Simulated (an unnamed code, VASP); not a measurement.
## Cross-check of Hf2SNO (Hf2NOS MXene monolayer) between VASP and the unnamed code

Wanted: the spread between two codes on one cell, functional and k mesh. The cell is taken from a series of runs on this material, whose earlier steps may have relaxed, scaled, displaced or heated it; both programs get it as it stands.

Method: plane waves, with VASP 6.6.1 beside it; PBE with D3(BJ), in the unnamed code.

## Step 1: Set-up

The cell holds 5 atoms: 1 S, 2 Hf, 1 N and 1 O. Cell: a = 3.289 Å, b = 3.289 Å, c = 23.171 Å, α = 90.0°, β = 90.0°, γ = 120.0°. Vacuum lies along c.

## Step 2: unnamed code: single point, PBE with D3(BJ)

The unnamed code runs on its default PAW (the set named soft_2) files.

With cell and atoms fixed, the geometry can't cause a difference; cores, projectors, grids and the points listed under the comparison can.

input.yaml

```yaml
crystal:
  lattice:
    - [3.2892523616, 0.0, 0.0]
    - [-1.6446261808, 2.8485761046, 0.0]
    - [0.0, 0.0, 23.1705263647]
  atoms:
    - { symbol: S, position: [0.3333333333, 0.6666666667, 0.3884244949] }
    - { symbol: Hf, position: [0.6666666667, 0.3333333333, 0.4570234271] }
    - { symbol: "N", position: [0.0, 0.0, 0.5152890703] }
    - { symbol: Hf, position: [0.3333333333, 0.6666666667, 0.5704616456] }
    - { symbol: O, position: [0.6666666667, 0.3333333333, 0.6115755051] }
kpoints:
  mp_grid: { grid: [18, 18, 1] }
  band_path:
    path: [[0, 0, 0], [0.5, 0, 0], [0.33333333, 0.33333333, 0], [0, 0, 0]]
    npoints: 16
hamiltonian:
  xc: pbe
  dispersion: d3bj
scf:
  occupations: { method: fermi_dirac, width: 0.02585 }
  convergence: { dr2_threshold: 1.0e-10 }
efield:
  axis: 3
  dipole_correction: true
  ramp_position: 0.97
  ramp_width: 0.06
  amplitude: 0
output:
  dos: { projected: true, e_range: [-6, 5] }
  bader: true
  write_potential: true
  write_density: true
  volumetric_format: npy
  elf: true
```

On the command line:

```bash
$ dft run input.yaml --threads 4 --pin off --max-ram 6144MiB --backend cpu --events-out ev --progress --plain --runs-dir out
```

Numbers of over 12 decimals in the logs are rounded to 6 here.

The log of the run:

```text
Engine: dft, x86_64-unknown-linux-gnu
Pseudopotentials: kind: paw
Pseudopotential: S, paw, valence charge 6, recommended cutoff 420 eV (normal), S.paw
Pseudopotential: Hf, paw, valence charge 26, recommended cutoff 420 eV (normal), Hf.paw
Pseudopotential: N, paw, valence charge 5, recommended cutoff 420 eV (normal), N.paw
Pseudopotential: O, paw, valence charge 6, recommended cutoff 420 eV (normal), O.paw
Functional definition: PBE
  parameter kappa = 0.804
  parameter beta = 0.066725
  exchange = pbe_x(kappa = kappa, mu = beta*pi^2/3)
  correlation = pbe_c(beta = beta)
Crystal: 5 atoms, lattice volume = 217.101 Å³
Basis set: ecut = 420 eV, 4337 PW (Γ)
Bands: 42, of which v1, the nominal top of the filled ones, is band 35 counted from 1 (34 counted from 0)
Symmetry: 6 space group operations
Space group: P3m1 (ITA 156), of the structure as read, at distance tolerance 6.0e-5 Å
k-points: 37 of 324 (time reversal used)
Non-local potential: S, projectors of the file, l = 0: 2, l = 1: 2, l = 2: 2
Non-local potential: Hf, projectors of the file, l = 0: 3, l = 1: 2, l = 2: 2, l = 3: 3
Non-local potential: N, projectors of the file, l = 0: 2, l = 1: 2, l = 2: 1
Non-local potential: O, projectors of the file, l = 0: 2, l = 1: 2, l = 2: 1
PAW form: soft (Blöchl's): semilocal exchange-correlation on the pseudo side does not see the compensation charge
PAW one-centre angular grid: S, 110 points (default); XC on 64 Gauss nodes
PAW one-centre angular grid: Hf, 590 points (default); XC on 64 Gauss nodes
PAW one-centre angular grid: N, 110 points (default); XC on 64 Gauss nodes
PAW one-centre angular grid: O, 110 points (default); XC on 64 Gauss nodes
Initial density: superposition of atomic densities (neutral atoms: chi_scale 0, normalization atom), corrected by the library's trained network
Initial wavefunctions: pseudopotential atomic-orbital guess
Functional: x = pbe(κ = 0.804, μ = 0.219515), c = pbe(β = 0.066725)
SCF iter   1: F=—  HF=-33305.005903 eV  |F-HF|=—  |Δ(HF+E_count)|=         —  Δρ=3.23e-3  dr2=1.05e-1  ethr=1.77e-3  p=0.071 e·Å  D=5.93e-2 V/Å  ΔV_dip=-1.37 eV  dr2_dipole=2.92e-2  V_vac-E_F(+/−)=4.49/5.87 eV  ⟨swp⟩=8.7  Hψ=6999  notcnv=0  defer=2
efield: sawtooth ramp at fractional position 0.9700 (set: `efield.ramp_position`, or a place that a band, a saddle search or an elastic batch's reference lends), width 0.0600; the density the first Hamiltonian is built on has a dipole p = 0.071 e·Å; the dipole correction subtracts the counter field D = 5.93e-2 V/Å, which shifts the + side's vacuum level by -1.37 eV against the − side's; the planar-averaged density in the ramp window peaks in size at 1.2e-5 e/Å³
preconditioner: auto → LDOS  [metal: Δε(μ)=0.048 eV  Ē_g=17.242 eV  σ=0.026 eV  W_gap=0.38  n_scr=34 (ndim 8)  ℏωp=20.3 eV  f_vac=0.660  D(μ)=2.75/eV (n_scr^D=10)  β→1.0]
SCF iter   2: F=—  HF=-33305.000328 eV  |F-HF|=—  |Δ(HF+E_count)|=   5.57e-3  Δρ=1.18e-3  dr2=2.11e-2  ethr=1.51e-4  p=0.066 e·Å  D=5.54e-2 V/Å  ΔV_dip=-1.28 eV  dr2_dipole=7.13e-3  V_vac-E_F(+/−)=4.28/5.56 eV  ⟨swp⟩=3.2  Hψ=2924  notcnv=0  defer=91
SCF iter   3: F=—  HF=-33305.000145 eV  |F-HF|=—  |Δ(HF+E_count)|=   1.83e-4  Δρ=1.20e-3  dr2=6.48e-3  ethr=3.06e-5  p=0.056 e·Å  D=4.63e-2 V/Å  ΔV_dip=-1.07 eV  dr2_dipole=1.08e-3  V_vac-E_F(+/−)=4.38/5.46 eV  ⟨swp⟩=2.4  Hψ=2662  notcnv=0  defer=91
SCF iter   4: F=—  HF=-33304.999232 eV  |F-HF|=—  |Δ(HF+E_count)|=   9.13e-4  Δρ=3.88e-4  dr2=7.52e-4  ethr=9.40e-6  p=0.054 e·Å  D=4.48e-2 V/Å  ΔV_dip=-1.04 eV  dr2_dipole=1.12e-4  V_vac-E_F(+/−)=4.38/5.42 eV  ⟨swp⟩=2.0  Hψ=2642  notcnv=0  defer=91
SCF iter   5: F=—  HF=-33304.999015 eV  |F-HF|=—  |Δ(HF+E_count)|=   2.17e-4  Δρ=1.66e-4  dr2=2.26e-4  ethr=1.09e-6  p=0.053 e·Å  D=4.39e-2 V/Å  ΔV_dip=-1.02 eV  dr2_dipole=3.07e-5  V_vac-E_F(+/−)=4.40/5.41 eV  ⟨swp⟩=3.2  Hψ=3237  notcnv=0  defer=91
SCF iter   6: F=—  HF=-33304.998983 eV  |F-HF|=—  |Δ(HF+E_count)|=   3.20e-5  Δρ=6.87e-5  dr2=2.25e-5  ethr=3.28e-7  p=0.052 e·Å  D=4.34e-2 V/Å  ΔV_dip=-1.01 eV  dr2_dipole=7.00e-7  V_vac-E_F(+/−)=4.41/5.42 eV  ⟨swp⟩=2.3  Hψ=2649  notcnv=0  defer=91
SCF iter   7: F=—  HF=-33304.998999 eV  |F-HF|=—  |Δ(HF+E_count)|=   1.56e-5  Δρ=2.61e-5  dr2=1.01e-6  ethr=3.27e-8  p=0.052 e·Å  D=4.36e-2 V/Å  ΔV_dip=-1.01 eV  dr2_dipole=3.71e-9  V_vac-E_F(+/−)=4.41/5.42 eV  ⟨swp⟩=2.2  Hψ=2497  notcnv=0  defer=91
SCF iter   8: F=—  HF=-33304.998903 eV  |F-HF|=—  |Δ(HF+E_count)|=   9.54e-5  Δρ=1.04e-5  dr2=4.25e-7  ethr=1.46e-9  p=0.052 e·Å  D=4.37e-2 V/Å  ΔV_dip=-1.01 eV  dr2_dipole=2.85e-9  V_vac-E_F(+/−)=4.41/5.42 eV  ⟨swp⟩=2.9  Hψ=3180  notcnv=0  defer=91
SCF iter   9: F=—  HF=-33304.998903 eV  |F-HF|=—  |Δ(HF+E_count)|=   9.71e-8  Δρ=3.57e-6  dr2=3.56e-8  ethr=6.16e-10  p=0.052 e·Å  D=4.37e-2 V/Å  ΔV_dip=-1.01 eV  dr2_dipole=2.25e-10  V_vac-E_F(+/−)=4.41/5.42 eV  ⟨swp⟩=2.0  Hψ=2587  notcnv=0  defer=91
SCF iter  10: F=—  HF=-33304.998904 eV  |F-HF|=—  |Δ(HF+E_count)|=   1.03e-7  Δρ=1.09e-6  dr2=3.86e-9  ethr=5.16e-11  p=0.052 e·Å  D=4.37e-2 V/Å  ΔV_dip=-1.01 eV  dr2_dipole=7.45e-13  V_vac-E_F(+/−)=4.41/5.42 eV  ⟨swp⟩=2.6  Hψ=2870  notcnv=0  defer=91
SCF iter  11: F=—  HF=-33304.998904 eV  |F-HF|=—  |Δ(HF+E_count)|=   1.43e-8  Δρ=3.14e-7  dr2=3.38e-10  ethr=5.60e-12  p=0.052 e·Å  D=4.37e-2 V/Å  ΔV_dip=-1.01 eV  dr2_dipole=3.95e-11  V_vac-E_F(+/−)=4.41/5.42 eV  ⟨swp⟩=2.1  Hψ=2639  notcnv=0  defer=91
SCF iter  12: F=-33304.998904 eV  HF=-33304.998904 eV  |F-HF|=1.31e-10  |Δ(HF+E_count)|=  4.87e-10  Δρ=1.35e-7  dr2=7.38e-11  ethr=1.00e-12  p=0.052 e·Å  D=4.37e-2 V/Å  ΔV_dip=-1.01 eV  dr2_dipole=2.48e-12  V_vac-E_F(+/−)=4.41/5.42 eV  ⟨swp⟩=11.5  Hψ=5682  notcnv=0
SCF 1 converged in 12 iterations: F = -33304.998904 eV  dr2 = 7.38e-11
  greatest PAW one-centre occupation: 0.999 electrons in one spin orbital (limit 2), on the Hf atom at site 3 (counted from 0), in its partial waves of l = 0
NSCF: frozen V_eff on 49 k-points
efield: sawtooth ramp at fractional position 0.9700 (kept from the solve that this one continues, or follows in the run), width 0.0600; the density the first Hamiltonian is built on has a dipole p = 0.052 e·Å; the dipole correction subtracts the counter field D = 4.37e-2 V/Å, which shifts the + side's vacuum level by -1.01 eV against the − side's; the planar-averaged density in the ramp window peaks in size at 1.8e-6 e/Å³
WARN: The output density's exchange-correlation potential varies sharply where the density is thin. Do not read a vacuum level from v_tot or v_xc, or from such a field of the output density. On a cell that repeats whose density bears no net charge and no dipole along the vacuum's axis use v_es (v_loc + v_h of the components); under efield.dipole_correction with no amplitude use v_es + v_field, which holds any externa [...]
SCF converged after 12 iterations
Free energy (F): -33304.998904 eV
Harris-Foulkes:  -33304.998904 eV  (|F-HF|=1.31e-10)
Internal energy: -33304.993556 eV  (E = F + TS)
E sigma→0 (E₀):  -33304.996230 eV
Entropy (-TS):   -0.005348 eV (-1.070 meV/atom)
Fermi energy:    2.164685 eV
Dipole field:    D = 0.043678 V/Å  (p = 0.052404 e·Å, saw-weighted, corrected)
Work function:   Φ+ = 4.4070 eV   Φ− = 5.4191 eV
Levels:          The Fermi level and band energies are counted from a zero that moves with the ramp; work functions are not
--- Per-component energies (eV) ---
  E_band       = -1013.458456
  E_kinetic    = 1259.118232
  E_local      = -112414.058396  (includes V_loc(G=0)·N_el)
  E_nonlocal   = -2365.351528
  E_hartree    = 55255.737203
  E_xc         = -832.466714
  E_vxc        = -792.395606  (∫ρ·V_xc dr)
  E_paw        = -14740.000987  (= ΣΔE_a)
  E_vpaw       = 2788.548178  (= ΣTr[D̂ρ^β])
  E_aug_tail   = 0.002543  (compensation charges beyond the density's cutoff)
  E_efield     = 0.001144  (sawtooth field / dipole correction)
  E_vefield    = -0.798300  (∫n·V_field dr)
  E_ewald      = 40533.232620
  E_disp       = -1.207673  (pairwise vdW)
  E_smearing   = -0.005348  (= −TS)
  E_closure    = -0.000000  (closes the sum)
  Σ components = -33304.998904   (vs F -33304.998904, Δ=0.00e0)
--- Band table (eV; the first three rows and the last of 37) ---
  k-point 0: bands = [... 31 lower, -0.6922, 1.0664, 1.0664, 2.8424, 2.8741, 2.8741, 3.9878, 4.7587, ... 3 higher]
  k-point 1: bands = [... 31 lower, -0.6503, 0.8513, 0.9866, 2.7265, 3.0031, 3.0370, 4.0671, 4.7288, ... 3 higher]
  k-point 2: bands = [... 31 lower, -0.7419, 0.4581, 0.8173, 2.4753, 3.3057, 3.3148, 4.2506, 4.7071, ... 3 higher]
  k-point 36: bands = [... 31 lower, -2.2894, -1.3633, -0.8639, 3.4159, 3.6948, 4.3522, 5.3323, 5.5676, ... 3 higher]
--- Bader charges: 5 sites ---
  site symbol  charge [e]  shift [e]
     0      S     -1.0094     0.0002
     1     Hf      1.9112     0.0005
     2      N     -1.9067     0.0010
     3     Hf      2.3159     0.0034
     4      O     -1.3111     0.0026
  estimated error of the sums over rays = 7.7e-4 e
```

It took 17 s on 4 threads of Intel Xeon 6975P-C (Granite Rapids), shared host; peak memory 0.81 GiB.

Reading the cycles: dr2 is the Hartree energy of the density residual (eV), the measure of convergence; HF is the Harris–Foulkes estimate of the energy, which meets the free energy F at convergence.

## Step 3: VASP: single point, PBE with D3(BJ)

The same cell, functional, mesh and smearing now go to VASP, with its own data sets.

Lines of VASP's logs that name or quote its potential files are left out.

INCAR

```
SYSTEM = Hf2SNO
PREC = Accurate
ENCUT = 520
EDIFF = 1E-06
NELM = 120
ISMEAR = -1
SIGMA = 0.02585
LREAL = .FALSE.
ALGO = Normal
GGA = PE
IVDW = 12
NBANDS = 24
LASPH = .TRUE.
LORBIT = 11
LWAVE = .FALSE.
LCHARG = .FALSE.
ISIF = 2
LDIPOL = .TRUE.
IDIPOL = 3
DIPOL = 0.5 0.5 0.509
LVHAR = .TRUE.
GGA_COMPAT = .FALSE.
NELMDL = -8
KPAR = 2
```

POSCAR

```
Hf2SNO
1.0
    3.2892523616      0.0000000000      0.0000000000
   -1.6446261808      2.8485761046      0.0000000000
    0.0000000000      0.0000000000     23.1705263647
S Hf N O
1 2 1 1
Direct
    0.3333333333      0.6666666667      0.3884244949
    0.6666666666      0.3333333334      0.4570234271
    0.3333333333      0.6666666667      0.5704616456
    1.0000000000      0.0000000000      0.5152890703
    0.6666666666      0.3333333334      0.6115755051
```

KPOINTS

```
Automatic mesh
0
Gamma
18 18 1
0 0 0
```

The projector-augmented-wave data sets are S, Hf_pv, N and O (PBE family, release 64).

On the command line:

```bash
$ mpirun -np 2 vasp_std
```

The log of the run:

```text
[banner, memory and clock lines left out]
running    2 mpi-ranks, on    1 nodes
 distrk:  each k-point on    1 cores,    2 groups
 distr:  one band on    1 cores,    1 groups

 POSCAR found type information on POSCAR S HfN O
 POSCAR found :  4 types and       5 ions
 LDA part: xc-table for (Slater+PW92), standard interpolation
 POSCAR, INCAR and KPOINTS ok, starting setup
 FFT: planning ... GRIDC
 FFT: planning ... GRID_SOFT
 FFT: planning ... GRID
 WAVECAR not read
 entering main loop
       N       E                     dE             d eps       ncg     rms          rms(c)
DAV:   1     0.247054093189E+03    0.24705E+03   -0.18485E+04  2128   0.125E+03
DAV:   2    -0.261473326207E+02   -0.27320E+03   -0.26834E+03  2312   0.293E+02
DAV:   3    -0.534720694209E+02   -0.27325E+02   -0.27076E+02  2320   0.868E+01
DAV:   4    -0.541550829160E+02   -0.68301E+00   -0.68137E+00  2328   0.152E+01
DAV:   5    -0.541770760222E+02   -0.21993E-01   -0.21985E-01  2320   0.241E+00
DAV:   6    -0.541780164124E+02   -0.94039E-03   -0.94012E-03  2392   0.525E-01
DAV:   7    -0.541780523784E+02   -0.35966E-04   -0.35963E-04  2352   0.965E-02
DAV:   8    -0.541780543322E+02   -0.19538E-05   -0.19535E-05  2264   0.228E-02    0.708E+01
DAV:   9    -0.478870478894E+02    0.62910E+01   -0.33169E+01  2200   0.307E+01    0.562E+01
DAV:  10    -0.478904023663E+02   -0.33545E-02   -0.57175E+00  2368   0.162E+01    0.109E+01
DAV:  11    -0.476516177516E+02    0.23878E+00   -0.20553E+00  2360   0.867E+00    0.260E+00
DAV:  12    -0.476342773102E+02    0.17340E-01   -0.48728E-01  2368   0.401E+00    0.206E+00
DAV:  13    -0.476280463302E+02    0.62310E-02   -0.11862E-01  2280   0.167E+00    0.437E-01
DAV:  14    -0.476269187484E+02    0.11276E-02   -0.12539E-02  2352   0.700E-01    0.397E-01
[...]
DAV:  21    -0.476279344631E+02   -0.59616E-04   -0.28421E-06  1992   0.858E-03    0.598E-03
DAV:  22    -0.476279643635E+02   -0.29900E-04   -0.71974E-07  1744   0.474E-03    0.369E-03
DAV:  23    -0.476280352022E+02   -0.70839E-04   -0.20922E-06  1720   0.547E-03    0.229E-03
DAV:  24    -0.476280402257E+02   -0.50235E-05   -0.19792E-07  1704   0.248E-03    0.280E-03
DAV:  25    -0.476280481915E+02   -0.79658E-05   -0.54997E-07  1632   0.385E-03    0.149E-03
DAV:  26    -0.476280498445E+02   -0.16530E-05   -0.11379E-07  1624   0.239E-03    0.615E-04
DAV:  27    -0.476280520038E+02   -0.21593E-05   -0.10342E-07  1536   0.129E-03    0.118E-03
DAV:  28    -0.476280528392E+02   -0.83538E-06   -0.20927E-08  1600   0.718E-04
   1 F= -.48835575E+02 E0= -.48832891E+02  d E =-.536913E-02
```

OUTCAR, selected parts (step 3):

```text
ion  position               nearest neighbor table
   1  0.333  0.667  0.388-   2 2.48   2 2.48   2 2.48
   2  0.667  0.333  0.457-   4 2.33   4 2.33   4 2.33   1 2.48   1 2.48   1 2.48   3 3.24   3 3.24
                             3 3.24
   3  0.333  0.667  0.570-   5 2.12   5 2.12   5 2.12   4 2.29   4 2.29   4 2.29   2 3.24   2 3.24
                             2 3.24
   4  0.000  0.000  0.515-   3 2.29   3 2.29   3 2.29   2 2.33   2 2.33   2 2.33
   5  0.667  0.333  0.612-   3 2.12   3 2.12   3 2.12

  LATTYP: Found a hexagonal cell.
 ALAT       =     3.2892523616
 C/A-ratio  =     7.0443139709

 Subroutine GETGRP returns: Found  6 space group operations
 (whereof  6 operations were pure point group operations)

The static configuration has the point symmetry C_3v.

 Found     37 irreducible k-points:

   k-points           NKPTS =     37   k-points in BZ     NKDIM =     37   number of bands    NBANDS=     24

   dimension x,y,z NGX =    24 NGY =   24 NGZ =  180
   dimension x,y,z NGXF=    48 NGYF=   48 NGZF=  360

   ENCUT  =  520.0 eV  38.22 Ry    6.18 a.u.   6.12  6.12 43.08*2*pi/ulx,y,z

   NELECT =      37.0000    total number of electrons

 k-points in reciprocal lattice and weights: Automatic mesh
   0.00000000  0.00000000  0.00000000       0.003
   0.05555556 -0.00000000  0.00000000       0.019
   0.11111111 -0.00000000  0.00000000       0.019
   0.16666667 -0.00000000  0.00000000       0.019
   0.22222222 -0.00000000  0.00000000       0.019
   0.27777778 -0.00000000  0.00000000       0.019
   0.33333333 -0.00000000  0.00000000       0.019
   0.38888889 -0.00000000  0.00000000       0.019
   0.44444444 -0.00000000  0.00000000       0.019
[...]
0.33333333  0.27777778  0.00000000       0.037
   0.33333333  0.33333333  0.00000000       0.006

 dipolmoment           0.000000      0.000000     -0.049281 electrons x Angstroem

 average (electrostatic) potential at core
       1 -92.4757       2 -43.9128       3 -45.0214       4 -70.9999       5 -77.7918

 E-fermi :  -1.2602

 k-point     1 :       0.0000    0.0000    0.0000
  band No.  band energies     occupation
    ...
     14      -5.2176      2.00000
     15      -5.2176      2.00000
     16      -4.1570      2.00000
     17      -2.3698      2.00000
     18      -2.3698      2.00000
     19      -0.5779      0.00000
     20      -0.5420      0.00000
     21      -0.5420      0.00000
     22       0.5821      0.00000
     23       1.3477      0.00000
    ...

 k-point     2 :       0.0556   -0.0000    0.0000
  band No.  band energies     occupation
    ...
     14      -5.3846      2.00000
     15      -5.2384      2.00000
     16      -4.1132      2.00000
     17      -2.5816      2.00000
     18      -2.4467      2.00000
     19      -0.6936      0.00000
     20      -0.4149      0.00000
     21      -0.3825      0.00000
     22       0.6594      0.00000
     23       1.3203      0.00000
    ...

 k-point     3 :       0.1111   -0.0000    0.0000
  band No.  band energies     occupation
    ...
     14      -5.6378      2.00000
     15      -5.3004      2.00000
     16      -4.1977      2.00000
     17      -2.9727      2.00000
     18      -2.6107      2.00000
     19      -0.9457      0.00001
     20      -0.1152      0.00000
     21      -0.1084      0.00000
     22       0.8393      0.00000
     23       1.3025      0.00000
    ...

 Edisp (eV)   -1.20752

  Total      -0.78622    -0.78622    -0.64691    -0.00000    -0.00000     0.00000
  in kB      -5.80221    -5.80221    -4.77413    -0.00000    -0.00000     0.00000
  external pressure =       -5.46 kB  Pullay stress =        0.00 kB

  energy-cutoff  :      520.00
  volume of cell :      217.10
      direct lattice vectors                 reciprocal lattice vectors
     3.289252362  0.000000000  0.000000000     0.304020455  0.175526292  0.000000000
    -1.644626181  2.848576105  0.000000000     0.000000000  0.351052583  0.000000000
     0.000000000  0.000000000 23.170526365     0.000000000  0.000000000  0.043158277

 POSITION                                       TOTAL-FORCE (eV/Angst)
 -----------------------------------------------------------------------------------
     -0.00000      1.89905      9.00000        -0.000000     -0.000000      0.084249
      1.64463      0.94953     10.58947         0.000000     -0.000000      0.014221
     -0.00000      1.89905     13.21790        -0.000000     -0.000000      0.046002
      0.00000      0.00000     11.93952        -0.000000     -0.000000      0.027610
      1.64463      0.94953     14.17053         0.000000      0.000000     -0.172082
 -----------------------------------------------------------------------------------
    total drift:                                0.000001     -0.000000     -0.000335

  FREE ENERGIE OF THE ION-ELECTRON SYSTEM (eV)
  ---------------------------------------------------
  free  energy   TOTEN  =       -48.8355751090 eV

  energy  without entropy=      -48.8302059761  energy(sigma->0) =      -48.83289054

 vacuum level on the upper side and lower side of the slab         3.198         4.152

 total charge
# of ion       s       p       d       tot
------------------------------------------
    1        1.354   2.424   0.000   3.778
    2        0.311   6.557   1.677   8.545
    3        0.300   6.572   1.545   8.416
    4        1.238   2.470   0.000   3.708
    5        1.563   3.480   0.000   5.043
--------------------------------------------------
tot          4.766  21.502   3.222  29.490

[... 3 further parts left out ...]
```

This run has no spin polarisation. Its electron count is odd, so without a moment it is a metal by construction. Harder data sets than Hf_pv exist (the GW ones), and pressures, volumes and forces can shift noticeably with them.

## Step 4: Side by side

Known differences besides the potentials themselves: the data sets hold 69 valence electrons in the unnamed code (on its default PAW (the set named soft_2) files) and 37 in VASP; the cutoff is 420 eV in the unnamed code and 520 eV in VASP. Total energies have different zeros and are not compared.

The two programs side by side:

```tsv
quantity	unnamed code	VASP	difference
work function, lower of the two faces (eV)	4.41	4.46	-0.05
work function, higher of the two faces (eV)	5.42	5.41	+0.01
```

Where the cell holds vacuum, a pressure given here is an average over it and none of the material.

## Step 5: Summary of results

- difference in work function, lower of the two faces (single point, PBE with D3(BJ)): -0.051 eV

What this shows: The difference in work function, lower of the two faces is -0.051 eV (single point, PBE with D3(BJ)). The data sets hold unlike numbers of valence electrons (69 in the unnamed code and 37 in VASP), so part of the differences may come from the potentials. Such differences can come from data sets, numerical settings and the points named under the comparisons, not from the functional's error against experiment.

[Lines on the potential files, build, host, timing and source positions are cut from VASP's logs without a mark.]

[Logs are printed without paths, hosts, clocks, repeated set-up lines and the standing remarks that a program may print on its own settings, such as how far it seeks lower states.]

[Hosts, paths, dates, database ids (printed as entryN), source tags and the programs' standing remarks are cut or masked in the printed files.]

[VASP runs that did not converge can be left out without a line of their own.]
